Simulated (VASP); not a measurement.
# Eu in VASP: single point with PBE+U

Aim: the single point of Eu with PBE+U.

Everything below comes from runs of VASP 6.6.1. Logs are shortened: lines on timing, memory, paths and dates and some standing lists are left out, and cuts for length are marked.

## 1. The structure

The cell holds a slab with vacuum, 1 atom: a = 4.320 Å, b = 4.320 Å, c = 14.000 Å, α = 90.00°, β = 90.00°, γ = 120.00°.

The cell was built by a generator and needn't be a form met in nature.

## 2. Single point, PBE+U, collinear spin, typed start

INCAR reads:

```
SYSTEM = Eu
PREC = Accurate
ENCUT = 520
EDIFF = 1E-6
ISMEAR = -1
SIGMA = 0.1
LREAL = .False.
LASPH = .True.
NELM = 150
ALGO = Normal
ISIF = 2
LWAVE = .False.
LCHARG = .False.
ISPIN = 2
MAGMOM = 4.339
LORBIT = 11
NUPDOWN = 4.339
LMAXMIX = 6
LDAU = .True.
LDAUTYPE = 2
LDAUL = 3
LDAUU = 6
LDAUJ = 0
LDAUPRINT = 1
GGA = PE
NBANDS = 18
```

KPOINTS reads:

```
Automatic mesh
0
Gamma
  7 7 1
  0 0 0
```

POSCAR reads:

```
Eu
1.0
    4.3200000000      0.0000000000      0.0000000000
   -2.1600000000      3.7412300000      0.0000000000
    0.0000000000      0.0000000000     14.0000000000
Eu
1
Direct
    0.0000000000      0.0000000000      0.5000000000
```

Potentials or basis: VASP PAW PBE potentials, release 64 (Eu).

The run is started by

```bash
cat potpaw_PBE.64/Eu/POTCAR > POTCAR
mpirun -np 1 vasp_std > vasp.out
```

OUTCAR:

```text
SYSTEM = Eu
   PREC = Accurate
   ENCUT = 520
   EDIFF = 1E-6
   ISMEAR = -1
   LREAL = .False.
   LASPH = .True.
   NELM = 150
   ISIF = 2
   ISPIN = 2
   LORBIT = 11
   NUPDOWN = 4.339
   GGA = PE

 ion  position               nearest neighbor table
   1  0.000  0.000  0.500-

  LATTYP: Found a hexagonal cell.
 ALAT       =     4.3200000000
 C/A-ratio  =     3.2407407407

  Lattice vectors:

 A1 = (   4.3200000000,   0.0000000000,   0.0000000000)
 A2 = (  -2.1600000000,   3.7412300000,   0.0000000000)
 A3 = (   0.0000000000,   0.0000000000,  14.0000000000)

Analysis of symmetry for initial positions (statically):
=====================================================================
 Subroutine PRICEL returns:
 Original cell was already a primitive cell.

 Routine SETGRP: Setting up the symmetry group for a
 hexagonal supercell.

 Subroutine GETGRP returns: Found 24 space group operations
 (whereof 24 operations were pure point group operations)
 out of a pool of 24 trial point group operations.

The static configuration has the point symmetry D_6h.

Analysis of symmetry for dynamics (positions and initial velocities):
=====================================================================
 Subroutine PRICEL returns:
 Original cell was already a primitive cell.

 Routine SETGRP: Setting up the symmetry group for a
 hexagonal supercell.

 Subroutine GETGRP returns: Found 24 space group operations
 (whereof 24 operations were pure point group operations)
 out of a pool of 24 trial point group operations.

The dynamic configuration has the point symmetry D_6h.

Analysis of structural, dynamic, and magnetic symmetry:
=====================================================================
 Subroutine PRICEL returns:
 Original cell was already a primitive cell.

 Routine SETGRP: Setting up the symmetry group for a
 hexagonal supercell.

 Subroutine GETGRP returns: Found 24 space group operations
 (whereof 24 operations were pure point group operations)
 out of a pool of 24 trial point group operations.

The overall configuration has the point symmetry D_6h.

 Subroutine INISYM returns: Found 24 space group operations
 (whereof 24 operations are pure point group operations),
 and found     1 'primitive' translations

----------------------------------------------------------------------------------------

                                     Primitive cell

  volume of cell :     226.2696

  direct lattice vectors                    reciprocal lattice vectors
     4.320000000  0.000000000  0.000000000     0.231481481  0.133645887  0.000000000
    -2.160000000  3.741230000  0.000000000     0.000000000  0.267291773  0.000000000
     0.000000000  0.000000000 14.000000000     0.000000000  0.000000000  0.071428571

  length of vectors
     4.320000000  4.320000221 14.000000000     0.267291787  0.267291773  0.071428571

  position of ions in fractional coordinates (direct lattice)
     0.000000000  0.000000000  0.500000000

  ion indices of the primitive-cell ions
   primitive index   ion index
                 1           1

[... 91 lines left out ...]
  volume of cell :      226.27
 maximum number of plane-waves:      6108
   NGX = 17   NGY = 17   NGZ = 53

atom =   1  type =  1  l = 3

 onsite density matrix

spin component  1

  0.6583  0.0000  0.0000  0.0000  0.0000 -0.0000 -0.0000
  0.0000  0.9869  0.0000  0.0000 -0.0000 -0.0000  0.0000
  0.0000  0.0000  0.9863  0.0000  0.0000  0.0000  0.0000
  0.0000  0.0000  0.0000  0.9863 -0.0000  0.0000 -0.0000
  0.0000 -0.0000  0.0000 -0.0000  0.9863 -0.0000  0.0000
 -0.0000 -0.0000  0.0000  0.0000 -0.0000  0.9869  0.0000
 -0.0000  0.0000  0.0000 -0.0000  0.0000  0.0000  0.9873

spin component  2

  0.0010 -0.0000  0.0000  0.0000  0.0000 -0.0000  0.0000
 -0.0000  0.0001 -0.0000  0.0000 -0.0000  0.0000 -0.0000
  0.0000 -0.0000  0.0002  0.0000  0.0000 -0.0000  0.0000
  0.0000  0.0000  0.0000  0.0005 -0.0000  0.0000 -0.0000
  0.0000 -0.0000  0.0000 -0.0000  0.0002 -0.0000  0.0000
 -0.0000  0.0000 -0.0000  0.0000 -0.0000  0.0001 -0.0000
  0.0000 -0.0000  0.0000 -0.0000  0.0000 -0.0000  0.0001

 occupancies and eigenvectors

  o =  0.0001  v =  0.0000  0.0000  0.0000  0.0000  0.0000  0.0000  0.0000  0.0000  1.0000 -0.0000  0.0000 -0.0000 -0.0003  0.0000      0.0000  0.0000  0.0000  0.0000  0.0000  0.0000  0.0000  0.0000  0.0000  0.0000  0.0000  0.0000  0.0000  0.0000
  o =  0.0001  v =  0.0000  0.0000  0.0000  0.0000  0.0000  0.0000  0.0000  0.0000  0.0003 -0.0000 -0.0000  0.0000  1.0000 -0.0000      0.0000  0.0000  0.0000  0.0000  0.0000  0.0000  0.0000  0.0000  0.0000  0.0000  0.0000  0.0000  0.0000  0.0000
  o =  0.0001  v =  0.0000  0.0000  0.0000  0.0000  0.0000  0.0000  0.0000  0.0000  0.0000  0.0000 -0.0000  0.0000 -0.0000 -1.0000      0.0000  0.0000  0.0000  0.0000  0.0000  0.0000  0.0000  0.0000  0.0000  0.0000  0.0000  0.0000  0.0000  0.0000
  o =  0.0002  v =  0.0000  0.0000  0.0000  0.0000  0.0000  0.0000  0.0000  0.0000  0.0000 -0.0000  0.0000  1.0000 -0.0000  0.0000      0.0000  0.0000  0.0000  0.0000  0.0000  0.0000  0.0000  0.0000  0.0000  0.0000  0.0000  0.0000  0.0000  0.0000
  o =  0.0002  v =  0.0000  0.0000  0.0000  0.0000  0.0000  0.0000  0.0000  0.0000 -0.0000 -1.0000 -0.0000 -0.0000  0.0000 -0.0000      0.0000  0.0000  0.0000  0.0000  0.0000  0.0000  0.0000  0.0000  0.0000  0.0000  0.0000  0.0000  0.0000  0.0000
  o =  0.0005  v =  0.0000  0.0000  0.0000  0.0000  0.0000  0.0000  0.0000  0.0000 -0.0000 -0.0000 -1.0000  0.0000 -0.0000  0.0000      0.0000  0.0000  0.0000  0.0000  0.0000  0.0000  0.0000  0.0000  0.0000  0.0000  0.0000  0.0000  0.0000  0.0000
  o =  0.0010  v =  0.0000  0.0000  0.0000  0.0000  0.0000  0.0000  0.0000  1.0000 -0.0000  0.0000  0.0000  0.0000 -0.0000  0.0000      0.0000  0.0000  0.0000  0.0000  0.0000  0.0000  0.0000  0.0000  0.0000  0.0000  0.0000  0.0000  0.0000  0.0000
  o =  0.6583  v =  1.0000 -0.0000 -0.0000 -0.0000 -0.0000  0.0000  0.0000  0.0000  0.0000  0.0000  0.0000  0.0000  0.0000  0.0000      0.0000  0.0000  0.0000  0.0000  0.0000  0.0000  0.0000  0.0000  0.0000  0.0000  0.0000  0.0000  0.0000  0.0000
  o =  0.9863  v =  0.0000 -0.0000  0.0000 -1.0000  0.0000  0.0002 -0.0000  0.0000  0.0000  0.0000  0.0000  0.0000  0.0000  0.0000      0.0000  0.0000  0.0000  0.0000  0.0000  0.0000  0.0000  0.0000  0.0000  0.0000  0.0000  0.0000  0.0000  0.0000
  o =  0.9863  v = -0.0000 -0.0000 -0.0000  0.0000  1.0000  0.0000 -0.0000  0.0000  0.0000  0.0000  0.0000  0.0000  0.0000  0.0000      0.0000  0.0000  0.0000  0.0000  0.0000  0.0000  0.0000  0.0000  0.0000  0.0000  0.0000  0.0000  0.0000  0.0000
  o =  0.9863  v = -0.0000 -0.0000 -1.0000 -0.0000 -0.0000  0.0000  0.0000  0.0000  0.0000  0.0000  0.0000  0.0000  0.0000  0.0000      0.0000  0.0000  0.0000  0.0000  0.0000  0.0000  0.0000  0.0000  0.0000  0.0000  0.0000  0.0000  0.0000  0.0000
  o =  0.9869  v = -0.0000  1.0000 -0.0000 -0.0000  0.0000 -0.0000  0.0000  0.0000  0.0000  0.0000  0.0000  0.0000  0.0000  0.0000      0.0000  0.0000  0.0000  0.0000  0.0000  0.0000  0.0000  0.0000  0.0000  0.0000  0.0000  0.0000  0.0000  0.0000
  o =  0.9869  v = -0.0000  0.0000  0.0000  0.0002 -0.0000  1.0000  0.0000  0.0000  0.0000  0.0000  0.0000  0.0000  0.0000  0.0000      0.0000  0.0000  0.0000  0.0000  0.0000  0.0000  0.0000  0.0000  0.0000  0.0000  0.0000  0.0000  0.0000  0.0000
  o =  0.9873  v =  0.0000  0.0000 -0.0000  0.0000 -0.0000  0.0000 -1.0000  0.0000  0.0000  0.0000  0.0000  0.0000  0.0000  0.0000      0.0000  0.0000  0.0000  0.0000  0.0000  0.0000  0.0000  0.0000  0.0000  0.0000  0.0000  0.0000  0.0000  0.0000

 number of electron      16.9999997 magnetization       4.3389994

 Free energy of the ion-electron system (eV)
  ---------------------------------------------------
  ext. energy  EPLUGINS =         0.00000000
  ---------------------------------------------------
  free energy    TOTEN  =        -7.76799859 eV

  energy without entropy =       -7.62583240  energy(sigma->0) =       -7.69691550

 E-fermi :  -1.6332     XC(G=0):  -2.7626

 val. band max:       -1.6672725219   @ k =   0.4286   0.1429   0.0000
 cond. band min:      -4.2978598710   @ k =   0.0000   0.0000   0.0000
 fundamental gap:     -2.6305873490
 Fermi energy:        -4.7714547148

 spin component 1

 k-point     1 :       0.0000    0.0000    0.0000
  band No.  band energies     occupation
      1     -44.9409      1.00000
      2     -23.5769      1.00000
      3     -23.4906      1.00000
      4     -23.4906      1.00000
      5      -7.0740      1.00000
      6      -6.6907      1.00000
[... 144 lines left out ...]
      4     -23.5459      1.00000
      5      -7.1109      1.00000
      6      -6.6878      1.00000
[... 10 lines left out ...]
     17       1.4910      0.00000
     18       2.2780      0.00000
 Fermi energy:        -1.6332325082

 spin component 2

 k-point     1 :       0.0000    0.0000    0.0000
  band No.  band energies     occupation
      1     -42.1586      1.00000
      2     -21.7414      1.00000
      3     -21.7414      1.00000
      4     -21.6140      1.00000
      5      -5.2477      1.00000
      6      -1.8138      0.85887
[... 145 lines left out ...]
      5      -2.3934      0.99950
      6      -2.1007      0.99076
[... 10 lines left out ...]
     17       3.5903      0.00000
     18       3.7141      0.00000

------------------------ aborting loop because EDIFF is reached ----------------------------------------

  FORCE on cell =-STRESS in cart. coord.  units (eV):
  Direction    XX          YY          ZZ          XY          YZ          ZX
  --------------------------------------------------------------------------------------
  -------------------------------------------------------------------------------------
  Total       -1.2471054     -1.2471055     -0.0123025      0.0000000     -0.0000000      0.0000000
  in kB       -8.8305455     -8.8305467     -0.0871122      0.0000000     -0.0000000      0.0000000
  external PRESSURE =      -5.9160682 kB  Pullay stress =       0.0000000 kB

 VOLUME and BASIS-vectors are now :
 -----------------------------------------------------------------------------
  energy-cutoff  :      520.00
  volume of cell :      226.27
      direct lattice vectors                 reciprocal lattice vectors
     4.320000000  0.000000000  0.000000000     0.231481481  0.133645887  0.000000000
    -2.160000000  3.741230000  0.000000000     0.000000000  0.267291773  0.000000000
     0.000000000  0.000000000 14.000000000     0.000000000  0.000000000  0.071428571

 POSITION                                       TOTAL-FORCE (eV/Angst)
 -----------------------------------------------------------------------------------
      0.00000      0.00000      7.00000        -0.000000      0.000000      0.000000
 -----------------------------------------------------------------------------------
    total drift:                               -0.000000     -0.000000      0.000000

  FREE ENERGIE OF THE ION-ELECTRON SYSTEM (eV)
  ---------------------------------------------------
  free  energy   TOTEN  =        -7.7679985906 eV

  energy  without entropy=       -7.6258324020  energy(sigma->0) =       -7.69691550

 total charge

# of ion       s       p       d       f       tot
--------------------------------------------------
    1        2.023   5.724   0.265   6.575  14.587

 magnetization (x)

# of ion       s       p       d       f       tot
--------------------------------------------------
    1       -0.068  -0.169  -0.264   6.570   6.069
```

Wall time 3.2 min (1 thread of Intel Xeon 6975P-C (Granite Rapids), shared host); peak memory 0.43 GiB.

Results:

| Quantity | Value |
| --- | --- |
| Free energy | -7.7680 eV |
| Net moment | 4.34 μB per cell |
| Site moments | Eu +6.07 μB |
| Valence electrons inside the program's atomic spheres | Eu 14.59 |

Eigenvalues of the final occupation matrices:
| site | spin | trace | eigenvalues |
| --- | --- | --- | --- |
| site 1 f | 1 | 6.58 | 0.66 0.99 0.99 0.99 0.99 0.99 0.99 |
| site 1 f | 2 | 0.00 | 0.00 0.00 0.00 0.00 0.00 0.00 0.00 |

Caveat: spin-orbit coupling is left out, which moves the levels of the heavy elements; the total moment is fixed, so each spin has its own Fermi level.
